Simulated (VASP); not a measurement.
All values below come from PBE GGA, VASP's PBE PAW potentials (set 64) (plane waves; VASP).

The input files of a VASP run:

### POSCAR
```
Cd
1.0
  1.5253088340  -2.6419127156   0.0000000000
  1.5253088340   2.6419127156   0.0000000000
  0.0000000000   0.0000000000   5.6786172628
Cd
2
Direct
  0.3333330000   0.6666670000   0.2500000000
  0.6666670000   0.3333330000   0.7500000000
```

**INCAR**
```
# general
SYSTEM   =  Cd
PREC     =  Accurate
ENCUT    =  520
LREAL    =  .False.
LASPH    =  .True.

# electronic loop
EDIFF    =  1E-6
NELM     =  100
ALGO     =  Normal
LMAXMIX  =  4

# smearing
ISMEAR   =  1
SIGMA    =  0.1

# functional
GGA      =  PE

# ions
IBRION   =  2
NSW      =  60
ISIF     =  3
EDIFFG   =  -0.01

# output
LWAVE    =  .False.
LCHARG   =  .False.
```

KPOINTS:
```
K-points
0
G
  12 12 6
```

POTCAR, in this order: Cd (PBE.64 set). Program: vasp_std.

What VASP printed:

File OUTCAR:
```
 ion  position               nearest neighbor table
   1  0.333  0.667  0.250-   2 3.34   2 3.34   2 3.34   2 3.34   2 3.34   2 3.34
   2  0.667  0.333  0.750-   1 3.34   1 3.34   1 3.34   1 3.34   1 3.34   1 3.34
  LATTYP: Found a hexagonal cell.
 ALAT       =     3.0506179433
 C/A-ratio  =     1.8614645847
 Subroutine PRICEL returns:
 Original cell was already a primitive cell.
 Subroutine GETGRP returns: Found 24 space group operations
The static configuration has the point symmetry D_3d.
 The point group associated with its full space group is D_6h.
The dynamic configuration has the point symmetry D_3d.
 Subroutine INISYM returns: Found 24 space group operations
 Subroutine IBZKPT returns following result:
 Found     76 irreducible k-points:

 Following reciprocal coordinates:
            Coordinates               Weight
  0.000000  0.000000  0.000000      1.000000
  0.083333  0.000000  0.000000      6.000000
  0.166667  0.000000  0.000000      6.000000
  0.250000  0.000000  0.000000      6.000000
  0.333333  0.000000  0.000000      6.000000
  0.416667  0.000000  0.000000      6.000000
  0.500000  0.000000  0.000000      3.000000
  0.083333  0.083333  0.000000      6.000000
  0.166667  0.083333  0.000000     12.000000
  0.250000  0.083333  0.000000     12.000000
  0.333333  0.083333  0.000000     12.000000
  0.416667  0.083333  0.000000     12.000000
  0.166667  0.166667  0.000000      6.000000
  0.250000  0.166667  0.000000     12.000000
  0.333333  0.166667  0.000000     12.000000
  0.416667  0.166667  0.000000      6.000000
  0.250000  0.250000  0.000000      6.000000
  0.333333  0.250000  0.000000     12.000000
  0.333333  0.333333  0.000000      2.000000
  0.000000  0.000000  0.166667      2.000000
  0.083333  0.000000  0.166667     12.000000
  0.166667  0.000000  0.166667     12.000000
  0.250000  0.000000  0.166667     12.000000
  0.333333  0.000000  0.166667     12.000000
  0.416667  0.000000  0.166667     12.000000
  0.500000  0.000000  0.166667      6.000000
  0.083333  0.083333  0.166667     12.000000
  0.166667  0.083333  0.166667     24.000000
  0.250000  0.083333  0.166667     24.000000
  0.333333  0.083333  0.166667     24.000000
  0.416667  0.083333  0.166667     24.000000
  0.166667  0.166667  0.166667     12.000000
  0.250000  0.166667  0.166667     24.000000
  0.333333  0.166667  0.166667     24.000000
  0.416667  0.166667  0.166667     12.000000
  0.250000  0.250000  0.166667     12.000000
  0.333333  0.250000  0.166667     24.000000
  0.333333  0.333333  0.166667      4.000000
  0.000000  0.000000  0.333333      2.000000
  0.083333  0.000000  0.333333     12.000000
   k-points           NKPTS =     76   k-points in BZ     NKDIM =     76   number of bands    NBANDS=     16
   number of dos      NEDOS =    301   number of ions     NIONS =      2
   total plane-waves  NPLWV =  24192
   dimension x,y,z NGX =    24 NGY =   24 NGZ =   42
   dimension x,y,z NGXF=    48 NGYF=   48 NGZF=   84
   ions per type =               2
   PREC   = accura    normal or accurate (medium, high low for compatibility)
   ISTART =      0    job   : 0-new  1-cont  2-samecut
   ICHARG =      2    charge: 1-file 2-atom 10-const
   ISPIN  =      1    spin polarized calculation?
   LNONCOLLINEAR =      F non collinear calculations
   LSORBIT =      F    spin-orbit coupling
   INIWAV =      1    electr: 0-lowe 1-rand  2-diag
   ENCUT  =  520.0 eV  38.22 Ry    6.18 a.u.   5.67  5.67 10.56*2*pi/ulx,y,z
   NELM   =    100;   NELMIN=  2; NELMDL= -5     # of ELM steps
   EDIFF  = 0.1E-05   stopping-criterion for ELM
   LREAL  =      F    real-space projection
...
```

OSZICAR:
```
       N       E                     dE             d eps       ncg     rms          rms(c)
DAV:   1     0.163053462209E+03    0.16305E+03   -0.13214E+04  2432   0.149E+03
DAV:   2     0.181580296925E+01   -0.16124E+03   -0.15790E+03  2488   0.368E+02
DAV:   3    -0.156672207737E+01   -0.33825E+01   -0.33781E+01  3048   0.636E+01
DAV:   4    -0.157062696091E+01   -0.39049E-02   -0.39048E-02  2776   0.190E+00
DAV:   5    -0.157063831314E+01   -0.11352E-04   -0.11352E-04  3024   0.954E-02    0.390E+00
DAV:   6    -0.148651856813E+01    0.84120E-01   -0.26113E-01  2592   0.646E+00    0.319E+00
DAV:   7    -0.148373801810E+01    0.27806E-02   -0.26527E-02  2752   0.164E+00    0.159E+00
DAV:   8    -0.148441775737E+01   -0.67974E-03   -0.31849E-03  2648   0.798E-01    0.876E-02
DAV:   9    -0.148446888261E+01   -0.51125E-04   -0.28583E-05  3128   0.603E-02    0.314E-02
DAV:  10    -0.148450565262E+01   -0.36770E-04   -0.33789E-05  2680   0.673E-02    0.279E-03
DAV:  11    -0.148450555563E+01    0.96988E-07   -0.23164E-08  1768   0.163E-03
   1 F= -.14845056E+01 E0= -.14844793E+01  d E =-.148451E+01
       N       E                     dE             d eps       ncg     rms          rms(c)
DAV:   1    -0.156099449941E+01   -0.76489E-01   -0.30537E+00  2560   0.160E+01    0.125E+00
DAV:   2    -0.151663226083E+01    0.44362E-01   -0.28230E-02  2616   0.222E+00    0.722E-01
DAV:   3    -0.149487745885E+01    0.21755E-01   -0.38890E-02  2592   0.190E+00    0.219E-01
DAV:   4    -0.149515923653E+01   -0.28178E-03   -0.29791E-03  2600   0.741E-01    0.175E-01
DAV:   5    -0.149516138321E+01   -0.21467E-05   -0.19695E-05  2752   0.707E-02    0.548E-02
DAV:   6    -0.149515564638E+01    0.57368E-05   -0.20359E-05  2616   0.511E-02    0.330E-02
DAV:   7    -0.149515523470E+01    0.41168E-06   -0.42301E-07  1448   0.643E-03
   2 F= -.14951552E+01 E0= -.14955673E+01  d E =-.106497E-01
       N       E                     dE             d eps       ncg     rms          rms(c)
DAV:   1    -0.159132858863E+01   -0.96173E-01   -0.42041E+00  2536   0.188E+01    0.146E+00
DAV:   2    -0.153031432962E+01    0.61014E-01   -0.39365E-02  2552   0.254E+00    0.844E-01
DAV:   3    -0.150058076828E+01    0.29734E-01   -0.54915E-02  2592   0.221E+00    0.256E-01
DAV:   4    -0.150095563065E+01   -0.37486E-03   -0.39443E-03  2576   0.842E-01    0.211E-01
DAV:   5    -0.150095995260E+01   -0.43219E-05   -0.25536E-05  2760   0.806E-02    0.693E-02
DAV:   6    -0.150095185498E+01    0.80976E-05   -0.29895E-05  2552   0.571E-02    0.469E-02
DAV:   7    -0.150095102707E+01    0.82791E-06   -0.81844E-07  1624   0.917E-03
   3 F= -.15009510E+01 E0= -.15008567E+01  d E =-.164455E-01
       N       E                     dE             d eps       ncg     rms          rms(c)
DAV:   1    -0.186256965443E+01   -0.36162E+00   -0.16634E+01  2536   0.372E+01    0.292E+00
DAV:   2    -0.160880487374E+01    0.25376E+00   -0.17566E-01  2560   0.482E+00    0.169E+00
DAV:   3    -0.148475364437E+01    0.12405E+00   -0.24707E-01  2560   0.439E+00    0.528E-01
DAV:   4    -0.148615414741E+01   -0.14005E-02   -0.15234E-02  2560   0.162E+00    0.439E-01
DAV:   5    -0.148617386432E+01   -0.19717E-04   -0.12511E-04  2728   0.171E-01    0.152E-01
DAV:   6    -0.148612956364E+01    0.44301E-04   -0.16097E-04  2552   0.114E-01    0.956E-02
DAV:   7    -0.148612615642E+01    0.34072E-05   -0.47458E-06  2432   0.255E-02    0.616E-02
DAV:   8    -0.148612535883E+01    0.79759E-06   -0.16756E-06  1968   0.984E-03
   4 F= -.14861254E+01 E0= -.14862428E+01  d E =-.161980E-02
       N       E                     dE             d eps       ncg     rms          rms(c)
DAV:   1    -0.176101773032E+01   -0.27489E+00   -0.11780E+01  2552   0.316E+01    0.247E+00
DAV:   2    -0.158456060825E+01    0.17646E+00   -0.10756E-01  2592   0.421E+00    0.143E+00
DAV:   3    -0.150036443368E+01    0.84196E-01   -0.15579E-01  2560   0.377E+00    0.417E-01
DAV:   4    -0.150137071437E+01   -0.10063E-02   -0.11408E-02  2592   0.146E+00    0.336E-01
DAV:   5    -0.150133512579E+01    0.35589E-04   -0.56441E-05  2824   0.999E-02    0.478E-02
DAV:   6    -0.150133078274E+01    0.43430E-05   -0.67275E-06  2584   0.302E-02    0.329E-02
DAV:   7    -0.150133083488E+01   -0.52133E-07   -0.15211E-06  1344   0.159E-02
   5 F= -.15013308E+01 E0= -.15011491E+01  d E =-.168253E-01
       N       E                     dE             d eps       ncg     rms          rms(c)
DAV:   1    -0.157615177284E+01   -0.74821E-01   -0.15273E+00  2432   0.160E+01    0.207E+00
DAV:   2    -0.150847495469E+01    0.67677E-01   -0.18750E-01  2472   0.582E+00    0.624E-01
DAV:   3    -0.150363628418E+01    0.48387E-02   -0.90881E-03  2768   0.108E+00    0.523E-01
DAV:   4    -0.150235518308E+01    0.12811E-02   -0.11130E-03  2648   0.280E-01    0.538E-02
DAV:   5    -0.150235034488E+01    0.48382E-05   -0.45815E-05  2720   0.767E-02    0.339E-02
DAV:   6    -0.150235348329E+01   -0.31384E-05   -0.13755E-05  2960   0.411E-02    0.135E-02
DAV:   7    -0.150235246728E+01    0.10160E-05   -0.18945E-06  1736   0.176E-02    0.295E-03
DAV:   8    -0.150235246403E+01    0.32437E-08   -0.56455E-08  1288   0.206E-03
   6 F= -.15023525E+01 E0= -.15021411E+01  d E =-.102163E-02
       N       E                     dE             d eps       ncg     rms          rms(c)
DAV:   1    -0.150343683702E+01   -0.10844E-02   -0.21817E-02  2440   0.190E+00    0.238E-01
DAV:   2    -0.150244368953E+01    0.99315E-03   -0.27999E-03  2488   0.710E-01    0.702E-02
DAV:   3    -0.150237980549E+01    0.63884E-04   -0.13115E-04  2728   0.127E-01    0.579E-02
DAV:   4    -0.150237073379E+01    0.90717E-05   -0.16636E-05  2656   0.344E-02    0.540E-03
DAV:   5    -0.150237085128E+01   -0.11749E-06   -0.56263E-07  1456   0.921E-03
   7 F= -.15023709E+01 E0= -.15021607E+01  d E =-.104002E-02
```

**OUTCAR**
```
------------------------ aborting loop because EDIFF is reached ----------------------------------------
  FORCE on cell =-STRESS in cart. coord.  units (eV):
  Direction    XX          YY          ZZ          XY          YZ          ZX
  --------------------------------------------------------------------------------------
  Total       -0.0190968     -0.0190968      0.0045731      0.0000000      0.0000000      0.0000000
  in kB       -0.6592218     -0.6592220      0.1578635      0.0000000      0.0000000      0.0000000
  external PRESSURE =      -0.3868601 kB  Pullay stress =       0.0000000 kB
  volume of cell :       46.41
      direct lattice vectors                 reciprocal lattice vectors
     1.502750474 -2.602840475  0.000000000     0.332723236 -0.192097827  0.000000000
     1.502750474  2.602840475 -0.000000000     0.332723236  0.192097827  0.000000000
    -0.000000000  0.000000000  5.933021549    -0.000000000  0.000000000  0.168548183
 POSITION                                       TOTAL-FORCE (eV/Angst)
 -----------------------------------------------------------------------------------
      1.50275      0.86762      1.48326        -0.000000     -0.000000      0.000000
      1.50275     -0.86762      4.44977         0.000000      0.000000      0.000000
 -----------------------------------------------------------------------------------
    total drift:                               -0.000000      0.000204      0.000001
  FREE ENERGIE OF THE ION-ELECTRON SYSTEM (eV)
  ---------------------------------------------------
  free  energy   TOTEN  =        -1.5023708513 eV

  energy  without entropy=       -1.5017404855  energy(sigma->0) =       -1.50216073

 reached required accuracy - stopping structural energy minimisation
```
(Selected blocks of OUTCAR.)

CONTCAR:
```
Cd
   1.00000000000000
     1.5027504737794852   -2.6028404753118766    0.0000000000000000
     1.5027504737794852    2.6028404753118766   -0.0000000000000000
    -0.0000000000000000    0.0000000000000000    5.9330215487109479
  Cd
     2
Direct
     0.3333330000000032    0.6666669999999968    0.2500000000000000
     0.6666669999999968    0.3333330000000032    0.7500000000000000
```

**OUTCAR**
```
 val. band max:        2.4193542510   @ k =   0.1667   0.0833   0.1667

 cond. band min:       2.5433799007   @ k =   0.5000   0.0000   0.5000


 Fermi energy:         2.4218200263

 k-point     1 :       0.0000    0.0000    0.0000
  band No.  band energies     occupation
      1      -7.2052      2.00000
      2      -7.0335      2.00000
      3      -6.6516      2.00000
      4      -6.6516      2.00000
      5      -6.6179      2.00000
      6      -6.6179      2.00000
      7      -6.1292      2.00000
      8      -6.1292      2.00000
      9      -5.9611      2.00000
     10      -5.9611      2.00000
     11      -5.8849      2.00000
     12      -1.0475      2.00000
     13      -0.3718      2.00000
     14      11.4910      0.00000
     15      15.6033      0.00000
     16      17.0240      0.00000

 k-point     2 :       0.0833    0.0000    0.0000
  band No.  band energies     occupation
      1      -7.1382      2.00000
      2      -6.9742      2.00000
      3      -6.6753      2.00000
      4      -6.6401      2.00000
      5      -6.5914      2.00000
      6      -6.5592      2.00000
      7      -6.1792      2.00000
      8      -6.1476      2.00000
      9      -6.0390      2.00000
     10      -5.9625      2.00000
     11      -5.7353      2.00000
     12      -0.9411      2.00000
     13      -0.1219      2.00000
     14      11.7083      0.00000
     15      14.7799      0.00000
     16      15.6342      0.00000

 k-point     3 :       0.1667    0.0000    0.0000
  band No.  band energies     occupation
      1      -7.0307      2.00000
      2      -6.8772      2.00000
      3      -6.7230      2.00000
      4      -6.6195      2.00000
      5      -6.4234      2.00000
      6      -6.3956      2.00000
      7      -6.3405      2.00000
      8      -6.2004      2.00000
      9      -6.1947      2.00000
     10      -5.9695      2.00000
     11      -5.2353      2.00000
     12      -0.5966      2.00000
     13       0.5775      2.00000
...
```

The compound is Cd in the hcp structure. This run relaxes it. Symmetry was kept, so distortions that lower it aren't found. The start is the result of an earlier pass. The energy of hcp Cd changes little with c/a, so the relaxed cell is sensitive to the k-mesh, and only 12 × 12 × 6 was run here. Cd is a metal: the space between the printed "val. band max" and "cond. band min" comes from the finite k-mesh and isn't a band gap.
